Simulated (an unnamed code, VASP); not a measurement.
One calculation of SrB3Pt, two programs

File INCAR:

```
PREC = Accurate
ENCUT = 600
EDIFF = 1E-6
ISMEAR = -1
SIGMA = 0.05
LREAL = F
LASPH = T
NELM = 60
ALGO = Normal
ISIF = 3
LWAVE = F
LCHARG = F
LMAXMIX = 4
LDAU = T
LDAUTYPE = 2
LDAUL = -1 -1 2
LDAUU = 0 0 6
LDAUJ = 0 0 0
LDAUPRINT = 1
GGA = PE
IBRION = 2
NSW = 60
EDIFFG = -0.01
```

Contents of KPOINTS:

```
Automatic mesh
0
Gamma
  5 5 5
```

Contents of POSCAR:

```
SrB3Pt
1.0
    4.5405600000      0.0000000000      0.0000000000
    0.0000000000      4.5405600000      0.0000000000
    0.0000000000      0.0000000000      4.5405600000
Sr B Pt
1 3 1
Direct
    0.0000000000      0.0000000000      0.0000000000
    0.5000000000      0.0000000000      0.0000000000
    0.0000000000      0.5000000000      0.0000000000
    0.0000000000      0.0000000000      0.5000000000
    0.5000000000      0.5000000000      0.5000000000
```

File input.yaml:

```yaml
crystal:
  lattice:
    - [4.54056, 0.0, 0.0]
    - [0.0, 4.54056, 0.0]
    - [0.0, 0.0, 4.54056]
  atoms:
    - { symbol: Sr, position: [0.0, 0.0, 0.0] }
    - { symbol: B, position: [0.5, 0.0, 0.0] }
    - { symbol: B, position: [0.0, 0.5, 0.0] }
    - { symbol: B, position: [0.0, 0.0, 0.5] }
    - { symbol: Pt, position: [0.5, 0.5, 0.5] }
hamiltonian:
  xc: pbe
  pseudopotentials: { kind: paw }
  hubbard: { sites: [{ species: Pt, l: d, u_eff: 6.0 }] }
kpoints:
  mp_grid: { grid: [5, 5, 5] }
scf:
  occupations: { method: fermi_dirac, width: 0.05 }
output:
  forces: true
  stress: true
  eigenvalues: true
  write_density: true
  write_potential: true
  elf: true
  volumetric_format: npy
relax:
  f_tol: 0.01
  max_steps: 40
  cell: { stress_tol: 0.05 }
```

The cell was built by a generator and needn't be a form met in nature.

Alike in both runs: task relaxation of cell and atoms; functional PBE; k mesh 5 × 5 × 5; occupations fermi-dirac, width 0.05 eV; no spin polarisation; Hubbard terms Pt d U = 6 eV.

|  | VASP | unnamed code |
| --- | --- | --- |
| version | VASP 6.6.1 | unnamed code |
| potentials or method | VASP PAW PBE potentials, release 64 (Sr_sv, B, Pt) | unnamed-code PAW |
| plane-wave cutoff (eV) | 600 | 420 |
| valence electrons in the cell | 29 | 37 |

|  | VASP | unnamed code | unnamed code less VASP |
| --- | --- | --- | --- |
| gap on the k mesh at the Fermi level, each at its own relaxed structure (eV) | none | none | - |
| relaxed volume (Å³/atom) | 21.85 | 22.94 | +1.091 |
| relaxed cell length with the largest relative difference (Å) | 4.781 | 4.859 | +0.0783 |
| energy change over the relaxation (meV/atom) | -20 | -43 | -23.2 |

The programs project onto different local orbitals, so the same U acts differently. A gap of «none» marks a metal or a gap that the smearing closes. The two sets of potentials don't hold the same shells in valence.

Caveats: the volume moved by over 15 %; U without spin polarisation on a metal has little footing; the U is typed as a test and isn't derived for this compound; the plane-wave basis is chosen anew once the cell has moved, so the energies of steps on either side of that aren't comparable (unnamed code). The runs have no spin-orbit coupling, so splittings on Pt are missing.

Cost of the runs:

|  | VASP | unnamed code |
| --- | --- | --- |
| wall time | not given | 5.7 s |
| run on | 1 core | 2 threads |
| processor | AMD EPYC 9R45 (Zen 5) | AMD EPYC 9R45 (Zen 5) |
| launch command | `mpirun -np 1 vasp_std > vasp.out` | `dft run input.yaml --threads 2 --pin off --max-ram 5632MiB --backend cpu --events-out ev --progress --plain --runs-dir out` |

Each time is that of a single run on a shared host, so it is rough. The unnamed code's time covers its whole relaxation, of 7 steps. The unnamed code was a development build.
